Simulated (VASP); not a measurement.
Calculation: PBE GGA, VASP's PBE PAW potentials (set 64) (plane waves; VASP).

The input files of a VASP run:

**KPOINTS**
```
kpoints
0
G
9 18 10
```

POSCAR:
```
Co
1.0
  4.9799224251   0.0000000000   0.0000000000
 -1.2449806063   2.1563698708   0.0000000000
  0.0000000000   0.0000000000   4.0231393014
Co
4
Cartesian
 -0.0000012450   1.4375806327   1.0057848253
  2.4899599676   1.4375806327   1.0057848253
  1.2449818512   0.7187892381   3.0173544760
  3.7349430638   0.7187892381   3.0173544760
```

**INCAR**
```
ALGO = Normal
EDIFF = 1E-6
ENCUT = 400
GGA = PE
ISIF = 2
ISMEAR = 0
ISPIN = 2
LASPH = .True.
LCHARG = .False.
LMAXMIX = 4
LORBIT = 11
LREAL = .False.
LWAVE = .False.
NELM = 100
PREC = Accurate
SIGMA = 0.05
SYSTEM = Co
```

POTCAR, in this order: Co (PBE.64 set). Program: vasp_std. The INCAR's MAGMOM line, left out above, sets an antiferromagnetic start: 1.6 -1.6 1.6 -1.6.

What VASP printed:

### OUTCAR
```
 ion  position               nearest neighbor table
   1  0.167  0.667  0.250-   4 2.47   4 2.47   3 2.47   3 2.47   3 2.47   3 2.47   2 2.49   2 2.49
                             2 2.49   2 2.49
   2  0.667  0.667  0.250-   3 2.47   3 2.47   4 2.47   4 2.47   4 2.47   4 2.47   1 2.49   1 2.49
                             1 2.49   1 2.49
   3  0.333  0.333  0.750-   2 2.47   2 2.47   1 2.47   1 2.47   1 2.47   1 2.47   4 2.49   4 2.49
                             4 2.49   4 2.49
   4  0.833  0.333  0.750-   1 2.47   1 2.47   2 2.47   2 2.47   2 2.47   2 2.47   3 2.49   3 2.49
                             3 2.49   3 2.49
  LATTYP: Found a simple orthorhombic cell.
 ALAT       =     2.4899613912
 B/A-ratio  =     1.6157436479
 C/A-ratio  =     1.7320507247
 Subroutine PRICEL returns following result:
  LATTYP: Found a hexagonal cell.
 ALAT       =     2.4899612125
 C/A-ratio  =     1.6157437638
 Subroutine GETGRP returns: Found  8 space group operations
The static configuration has the point symmetry C_2h.
 The point group associated with its full space group is D_2h.
The dynamic configuration has the point symmetry C_2h.
The overall configuration has the point symmetry C_2h.
 Subroutine INISYM returns: Found  8 space group operations
 Subroutine IBZKPT returns following result:
 Found    300 irreducible k-points:
...
```

**OSZICAR**
```
       N       E                     dE             d eps       ncg     rms          rms(c)
DAV:   1     0.208900325047E+03    0.20890E+03   -0.13911E+04 26416   0.185E+03
DAV:   2    -0.170062893042E+02   -0.22591E+03   -0.21950E+03 26748   0.368E+02
DAV:   3    -0.315414789442E+02   -0.14535E+02   -0.13748E+02 34794   0.117E+02
DAV:   4    -0.322900238486E+02   -0.74854E+00   -0.69961E+00 32146   0.241E+01
DAV:   5    -0.323104274094E+02   -0.20404E-01   -0.20298E-01 34360   0.344E+00    0.207E+01
DAV:   6    -0.282879611701E+02    0.40225E+01   -0.61304E+01 30794   0.105E+02    0.953E+00
DAV:   7    -0.274128646068E+02    0.87510E+00   -0.69107E+00 28932   0.363E+01    0.412E+00
DAV:   8    -0.273866535825E+02    0.26211E-01   -0.10425E-01 31402   0.377E+00    0.188E+00
DAV:   9    -0.273606125260E+02    0.26041E-01   -0.28777E-02 37170   0.180E+00    0.583E-01
DAV:  10    -0.273566187141E+02    0.39938E-02   -0.54094E-03 36132   0.678E-01    0.623E-02
DAV:  11    -0.273566449692E+02   -0.26255E-04   -0.32035E-04 26952   0.254E-01    0.719E-02
DAV:  12    -0.273566474431E+02   -0.24739E-05   -0.44977E-05 35578   0.877E-02    0.291E-02
DAV:  13    -0.273566467466E+02    0.69646E-06   -0.81295E-06 27078   0.288E-02
   1 F= -.27356647E+02 E0= -.27350394E+02  d E =-.125060E-01  mag=    -0.0000
```

### OUTCAR
```
------------------------ aborting loop because EDIFF is reached ----------------------------------------
  FORCE on cell =-STRESS in cart. coord.  units (eV):
  Direction    XX          YY          ZZ          XY          YZ          ZX
  --------------------------------------------------------------------------------------
  Total       -0.8215909     -1.2096921     -1.9380232      0.3361053      0.0000000      0.0000000
  in kB      -30.4687976    -44.8615760    -71.8718197     12.4645055      0.0000000      0.0000000
  external PRESSURE =     -49.0673977 kB  Pullay stress =       0.0000000 kB
  volume of cell :       43.20
      direct lattice vectors                 reciprocal lattice vectors
     4.979922425  0.000000000  0.000000000     0.200806341  0.115935584  0.000000000
    -1.244980606  2.156369871  0.000000000     0.000000000  0.463742335  0.000000000
     0.000000000  0.000000000  4.023139301     0.000000000  0.000000000  0.248562112
 POSITION                                       TOTAL-FORCE (eV/Angst)
 -----------------------------------------------------------------------------------
     -0.00000      1.43758      1.00578         0.069857      0.040332      0.000000
      2.48996      1.43758      1.00578         0.069857      0.040332      0.000000
      1.24498      0.71879      3.01735        -0.069857     -0.040332     -0.000000
      3.73494      0.71879      3.01735        -0.069857     -0.040332     -0.000000
 -----------------------------------------------------------------------------------
    total drift:                                0.000003     -0.000002     -0.000037
  FREE ENERGIE OF THE ION-ELECTRON SYSTEM (eV)
  ---------------------------------------------------
  free  energy   TOTEN  =       -27.3566467466 eV

  energy  without entropy=      -27.3441407450  energy(sigma->0) =      -27.35039375

 total charge

# of ion       s       p       d       tot
------------------------------------------
    1        0.489   0.524   7.265   8.277
    2        0.489   0.524   7.265   8.277
    3        0.489   0.524   7.265   8.277
    4        0.489   0.524   7.265   8.277
--------------------------------------------------
tot          1.956   2.095  29.059  33.110

 magnetization (x)

# of ion       s       p       d       tot
------------------------------------------
    1        0.002   0.003   1.136   1.141
    2       -0.002  -0.003  -1.136  -1.141
    3        0.002   0.003   1.136   1.141
    4       -0.002  -0.003  -1.136  -1.141
--------------------------------------------------
tot          0.000   0.000   0.000   0.000
```
(Selected blocks of OUTCAR.)

### OUTCAR
```
 val. band max:       10.2998505334   @ k =   0.3333   0.1667   0.3000

 cond. band min:      10.3021633430   @ k =  -0.4444   0.3889   0.3000


 Fermi energy:        10.3006400033

 spin component 1

 k-point     1 :       0.0000    0.0000    0.0000
  band No.  band energies     occupation
      1       1.3766      1.00000
      2       5.5402      1.00000
      3       5.9328      1.00000
      4       6.1004      1.00000
      5       6.3366      1.00000
      6       8.0347      1.00000
      7       8.1356      1.00000
      8       8.1419      1.00000
      9       8.1865      1.00000
     10       8.3572      1.00000
     11       8.5680      1.00000
     12       8.6631      1.00000
     13       8.7507      1.00000
     14       9.3264      1.00000
     15       9.4843      1.00000
     16       9.5456      1.00000
     17       9.8219      1.00000
     18      10.2170      0.99099
     19      10.4102      0.00097
     20      10.6478      0.00000
     21      10.7716      0.00000
     22      11.2115      0.00000

 k-point     2 :       0.1111   -0.0000    0.0000
  band No.  band energies     occupation
      1       1.4857      1.00000
      2       5.6007      1.00000
      3       5.7689      1.00000
      4       6.1958      1.00000
      5       6.3779      1.00000
      6       7.9911      1.00000
      7       8.0462      1.00000
      8       8.1320      1.00000
      9       8.1955      1.00000
     10       8.4040      1.00000
     11       8.4762      1.00000
     12       8.7015      1.00000
     13       8.8132      1.00000
     14       9.3079      1.00000
     15       9.3841      1.00000
     16       9.5020      1.00000
     17       9.6042      1.00000
     18       9.8511      1.00000
     19      10.5918      0.00000
     20      10.7072      0.00000
     21      11.2107      0.00000
     22      11.2136      0.00000

 k-point     3 :       0.2222   -0.0000    0.0000
...
```

The run holds an antiferromagnetic order in a cell doubled along the first axis. Hcp cobalt's ground state is ferromagnetic, so this isn't its ground state.

The structure comes from a computed database's Co entry (P6_3/mmc); how it stands against other phases isn't given here. It was relaxed first, but not in this magnetic order, so forces and stress remain.
